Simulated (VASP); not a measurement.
These are PBE GGA, VASP's PBE PAW potentials (set 64) (plane waves; VASP 6.6.1) values and carry that method's errors.

VASP input:

**POSCAR**
```
CdSe
1.0
  0.0000000000   3.0716743058   3.0716743058
  3.0716743058   0.0000000000   3.0716743058
  3.0716743058   3.0716743058   0.0000000000
Cd Se
1 1
direct
  0.0000000000   0.0000000000   0.0000000000
  0.2500000000   0.2500000000   0.2500000000
```

KPOINTS:
```
Automatic mesh
0
G
 6 6 6
```

INCAR:
```
SYSTEM = CdSe
PREC = Accurate
ENCUT = 520
EDIFF = 1E-6
NELM = 100
ALGO = Normal
LREAL = .FALSE.
LASPH = .TRUE.
ISMEAR = 0
SIGMA = 0.05
GGA = PE
LMAXMIX = 4
LWAVE = .TRUE.
LCHARG = .FALSE.
```

POTCAR, in this order: Cd Se (PBE.64 set). Program: vasp_std.

The resulting files:

**OSZICAR**
```
       N       E                     dE             d eps       ncg     rms          rms(c)
DAV:   1     0.112649091235E+03    0.11265E+03   -0.89374E+03   416   0.123E+03
DAV:   2    -0.105136146827E+01   -0.11370E+03   -0.10942E+03   476   0.297E+02
DAV:   3    -0.584380441382E+01   -0.47924E+01   -0.47802E+01   481   0.633E+01
DAV:   4    -0.586863341336E+01   -0.24829E-01   -0.24828E-01   446   0.456E+00
DAV:   5    -0.586878434544E+01   -0.15093E-03   -0.15093E-03   476   0.328E-01    0.610E+00
DAV:   6    -0.550730907192E+01    0.36148E+00   -0.67964E-01   560   0.107E+01    0.479E+00
DAV:   7    -0.548617116540E+01    0.21138E-01   -0.16262E-01   456   0.306E+00    0.209E+00
DAV:   8    -0.548704396060E+01   -0.87280E-03   -0.14730E-02   431   0.180E+00    0.241E-01
DAV:   9    -0.548719410018E+01   -0.15014E-03   -0.20324E-03   471   0.671E-01    0.499E-02
DAV:  10    -0.548726458628E+01   -0.70486E-04   -0.22897E-04   436   0.222E-01    0.458E-02
DAV:  11    -0.548731293934E+01   -0.48353E-04   -0.84886E-05   421   0.724E-02    0.142E-02
DAV:  12    -0.548731194309E+01    0.99624E-06   -0.70094E-06   496   0.390E-02
   1 F= -.54873119E+01 E0= -.54873119E+01  d E =-.931818E-11
```

### OUTCAR
```
------------------------ aborting loop because EDIFF is reached ----------------------------------------
  FORCE on cell =-STRESS in cart. coord.  units (eV):
  Direction    XX          YY          ZZ          XY          YZ          ZX
  --------------------------------------------------------------------------------------
  Total        0.5511936      0.5511936      0.5511936      0.0000000      0.0000000      0.0000000
  in kB       15.2355894     15.2355894     15.2355894      0.0000000      0.0000000      0.0000000
  external PRESSURE =      15.2355894 kB  Pullay stress =       0.0000000 kB
  volume of cell :       57.96
      direct lattice vectors                 reciprocal lattice vectors
     0.000000000  3.071674306  3.071674306    -0.162777674  0.162777674  0.162777674
     3.071674306  0.000000000  3.071674306     0.162777674 -0.162777674  0.162777674
     3.071674306  3.071674306  0.000000000     0.162777674  0.162777674 -0.162777674
  FREE ENERGIE OF THE ION-ELECTRON SYSTEM (eV)
  ---------------------------------------------------
  free  energy   TOTEN  =        -5.4873119431 eV

  energy  without entropy=       -5.4873119431  energy(sigma->0) =       -5.48731194
```
(Selected blocks of OUTCAR.)

The compound is CdSe in the zinc blende structure, whereas wurtzite is the usual form. The cell was held fixed and is not at equilibrium for these settings: the positive pressure shows that it is compressed and would expand if relaxed.
